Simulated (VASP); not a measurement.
Input of a VASP 6.6.1 run:

The input POSCAR:

```
Cd2SeS
1.0
    1.9694779006      1.1370785961      6.4318416957
   -1.9694779006      1.1370785961      6.4318416957
    0.0000000000     -2.2741571922      6.4318416957
S Se Cd
1 1 2
Direct
    1.0000000000      0.0000000000      0.0000000000
    0.5000000000      0.5000000000      0.5000000000
    0.2530031832      0.2530031832      0.2530031832
    0.7469968168      0.7469968168      0.7469968168
```

The input INCAR.step1:

```
PREC = Accurate ; ENCUT = 550
ISMEAR = -1 ; SIGMA = 0.02
LREAL = False ; LASPH = True
NELM = 120 ; NBANDS = 26
GGA = PE ; ALGO = Normal
EDIFF = 1E-5 ; LWAVE = True
LCHARG = False ; GGA_COMPAT = False
```

The input INCAR.step2:

```
PREC = Accurate ; ENCUT = 550
EDIFF = 1E-6 ; ISMEAR = -1
SIGMA = 0.02 ; LREAL = False
LASPH = True ; NELM = 120
ALGO = Normal ; ISIF = 2
LWAVE = False ; LCHARG = False
METAGGA = R2SCAN ; LMIXTAU = True
NBANDS = 26 ; ISTART = 1
GGA_COMPAT = False
```

Contents of KPOINTS:

```
Automatic mesh
0
Gamma
  4 4 4
```

Potentials or basis: VASP PAW PBE potentials, release 64 (S, Se, Cd).

Command:

```sh
$ cat potpaw_PBE.64/S/POTCAR potpaw_PBE.64/Se/POTCAR potpaw_PBE.64/Cd/POTCAR > POTCAR
$ cp INCAR.step1 INCAR
$ mpirun -np 1 vasp_std > vasp.out
$ cp INCAR.step2 INCAR
$ mpirun -np 1 vasp_std > vasp.out
```

What does it give for the band gap on the k mesh?

0.20 eV (least direct gap 0.32 eV).

Predict the pressure.

0.6 GPa.

Stress tensor (GPa, compression positive):
```
0.78 0.00 0.00
0.00 0.78 0.00
0.00 0.00 0.31
```

Caveat: the k points lie up to 0.47 Å⁻¹ apart; semilocal functionals underestimate gaps, and a narrow one can read as zero; the PAW data sets were made with another functional, which shifts forces and pressure a little. A k mesh can miss the band edges.

Timing: the r2SCAN single point behind this (4 atoms in its input) took 9.8 min on one MPI rank of Intel Xeon 8481C. The host was shared with other jobs.
